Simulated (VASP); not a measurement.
Computed with HSE06 screened hybrid, VASP's PBE PAW potentials (set 64) (plane waves; VASP).

VASP input:

File KPOINTS:
```
Automatic mesh
0
Gamma
2 2 2
0 0 0
```

**POSCAR**
```
SnTe
1
    0.0000000000     3.1858150000     3.1858150000
    3.1858150000     0.0000000000     3.1858150000
    3.1858150000     3.1858150000     0.0000000000
Sn Te
1 1
Direct
  0.0109510000   0.0045450000  -0.0033620000
  0.4890490000   0.4954550000   0.5033620000
```

### INCAR
```
SYSTEM = SnTe
PREC = Accurate
ENCUT = 300
EDIFF = 1E-6
NELM = 100
ALGO = Normal
LREAL = .FALSE.
LASPH = .TRUE.
ISMEAR = 1
SIGMA = 0.1
GGA = PE
HFSCREEN = 0.2
AEXX = 0.25
LHFCALC = .TRUE.
PRECFOCK = Fast
ISYM = 3
LMAXMIX = 4
LWAVE = .FALSE.
LCHARG = .FALSE.
ISIF = 2
```

POTCAR, in this order: Sn_d Te (PBE.64 set). Program: vasp_std.

What VASP printed:

File OSZICAR:
```
       N       E                     dE             d eps       ncg     rms          rms(c)
DAV:   1    -0.209517029127E+04   -0.20952E+04   -0.75537E+03   224   0.117E+03
DAV:   2    -0.219615667234E+04   -0.10099E+03   -0.98953E+02   266   0.299E+02
DAV:   3    -0.220367735385E+04   -0.75207E+01   -0.75107E+01   290   0.829E+01
DAV:   4    -0.220390423615E+04   -0.22688E+00   -0.22683E+00   336   0.142E+01
DAV:   5    -0.771298805696E+01    0.21962E+04   -0.94869E+00   272   0.412E+01    0.183E+01
DAV:   6    -0.739131156694E+01    0.32168E+00   -0.11920E+00   250   0.724E+00    0.795E+00
DAV:   7    -0.738447538267E+01    0.68362E-02   -0.37012E-01   280   0.276E+00    0.560E+00
DAV:   8    -0.739575000937E+01   -0.11275E-01   -0.65236E-02   290   0.106E+00    0.384E+00
DAV:   9    -0.739791407401E+01   -0.21641E-02   -0.14706E-02   290   0.417E-01    0.230E+00
DAV:  10    -0.739805385011E+01   -0.13978E-03   -0.48648E-03   266   0.255E-01    0.137E+00
DAV:  11    -0.739800688170E+01    0.46968E-04   -0.15634E-03   254   0.177E-01    0.878E-01
DAV:  12    -0.739801528103E+01   -0.83993E-05   -0.51369E-04   308   0.115E-01    0.614E-01
DAV:  13    -0.739804336553E+01   -0.28084E-04   -0.18624E-04   256   0.660E-02    0.455E-01
DAV:  14    -0.739806423303E+01   -0.20867E-04   -0.89618E-05   286   0.420E-02    0.346E-01
DAV:  15    -0.739807449860E+01   -0.10266E-04   -0.42272E-05   254   0.278E-02    0.257E-01
DAV:  16    -0.739807869794E+01   -0.41993E-05   -0.19360E-05   266   0.197E-02    0.187E-01
DAV:  17    -0.739808043369E+01   -0.17358E-05   -0.84626E-06   254   0.138E-02    0.132E-01
DAV:  18    -0.739808120769E+01   -0.77399E-06   -0.34844E-06   182   0.898E-03
   1 F= -.73980812E+01 E0= -.73991587E+01  d E =0.323241E-02
```

OUTCAR:
```
------------------------ aborting loop because EDIFF is reached ----------------------------------------
  FORCE on cell =-STRESS in cart. coord.  units (eV):
  Direction    XX          YY          ZZ          XY          YZ          ZX
  --------------------------------------------------------------------------------------
  Total        2.6029067      2.4683605      1.7185054      0.1242727      0.1002739     -0.0499549
  in kB       64.4877942     61.1543736     42.5764873      3.0788938      2.4843148     -1.2376488
  external PRESSURE =      56.0728850 kB  Pullay stress =       0.0000000 kB
  volume of cell :       64.67
      direct lattice vectors                 reciprocal lattice vectors
     0.000000000  3.185815000  3.185815000    -0.156945711  0.156945711  0.156945711
     3.185815000  0.000000000  3.185815000     0.156945711 -0.156945711  0.156945711
     3.185815000  3.185815000  0.000000000     0.156945711  0.156945711 -0.156945711
 POSITION                                       TOTAL-FORCE (eV/Angst)
 -----------------------------------------------------------------------------------
      3.18958      3.20999      0.04937         0.098586      0.622120      1.646879
      3.18205      3.16164      3.13645        -0.098586     -0.622120     -1.646879
 -----------------------------------------------------------------------------------
    total drift:                               -0.000147     -0.000124      0.000563
  FREE ENERGIE OF THE ION-ELECTRON SYSTEM (eV)
  ---------------------------------------------------
  free  energy   TOTEN  =        -7.3980812077 eV

  energy  without entropy=       -7.4013136221  energy(sigma->0) =       -7.39915868

  exchange ACFDT corr.  =         0.00000000  see jH, gK, PRB 81, 115126
```
(Selected blocks of OUTCAR.)

OUTCAR:
```
 val. band max:        6.3587427268   @ k =   0.0000   0.0000   0.5000

 cond. band min:       6.8419742057   @ k =   0.0000   0.0000   0.5000


 Fermi energy:         6.4174727385

 k-point     1 :       0.0000    0.0000    0.0000
  band No.  band energies     occupation
      1     -18.1292      2.00000
      2     -18.1174      2.00000
      3     -18.1153      2.00000
      4     -18.0947      2.00000
      5     -18.0891      2.00000
      6      -7.3294      2.00000
      7       1.1913      2.00000
      8       4.0540      2.00000
      9       4.0986      2.00000
     10       4.1075      2.00000
     11      10.2030      0.00000
     12      10.2125      0.00000
     13      10.3185      0.00000
     14      11.8397      0.00000

 k-point     2 :       0.5000    0.0000    0.0000
  band No.  band energies     occupation
      1     -18.1350      2.00000
      2     -18.1198      2.00000
      3     -18.1112      2.00000
      4     -18.0948      2.00000
      5     -18.0846      2.00000
      6      -5.8786      2.00000
      7      -2.7441      2.00000
      8       4.4259      2.00000
      9       4.4728      2.00000
     10       6.2683      2.05602
     11       6.8947     -0.00000
     12       7.1422     -0.00000
     13       7.1830     -0.00000
     14      14.8392      0.00000

 k-point     3 :       0.0000    0.5000    0.0000
  band No.  band energies     occupation
      1     -18.1329      2.00000
      2     -18.1168      2.00000
      3     -18.1121      2.00000
      4     -18.1001      2.00000
      5     -18.0835      2.00000
      6      -5.8738      2.00000
      7      -2.7492      2.00000
      8       4.4189      2.00000
      9       4.4616      2.00000
     10       6.3066      2.06605
     11       6.8430     -0.00000
     12       7.1511     -0.00000
     13       7.2143     -0.00000
     14      14.8668      0.00000

 k-point     4 :       0.0000    0.0000    0.5000
  band No.  band energies     occupation
...
```

At this cut-off the stress carries a Pulay error, which pulls relaxed volumes low.  Unless said otherwise, spin-orbit coupling is left out, though it shifts the bands of the heavy elements here.

The structure comes from a computed database's SnTe entry; how it stands against other phases isn't given here. The cell was not relaxed at this level, atoms are displaced from their ideal sites. The k-mesh is coarse (spacing up to 0.85 per Å, 2π included), so the numbers may not be converged in it. The run is one of a series of settings (AEXX = 0.25, GGA = PE, HFSCREEN = 0.2, ISYM = 3, LHFCALC = .TRUE., PRECFOCK = Fast, KPOINTS 2×2×2 Γ-centred mesh against the base run), some of them coarse on purpose.
